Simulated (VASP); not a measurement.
Input:

```
BN
1.0
    0.00000     1.81272     1.81272
    1.83991     0.00000     1.81272
    1.83991     1.81272     0.00000
B N
1 1
Direct
  0.00000   0.00000   0.00000
  0.25000   0.25000   0.25000
```

Level of theory: PBE GGA, VASP's PBE PAW potentials (set 64) (plane waves; VASP). Settings: 600 eV cut-off, 12×12×12 Γ-centred mesh, Gaussian smearing of 0.050 eV, potentials B N.

**Question.** Give the stress tensor in GPa (positive for a compressed cell).

**Answer.** 
```
-11.78    0.00    0.00
  0.00   -2.63    0.00
  0.00    0.00   -2.63
```
The pressure is its mean diagonal, -5.68 GPa.

The compound is BN in the zinc blende structure. This cell was strained or had an atom moved on purpose.
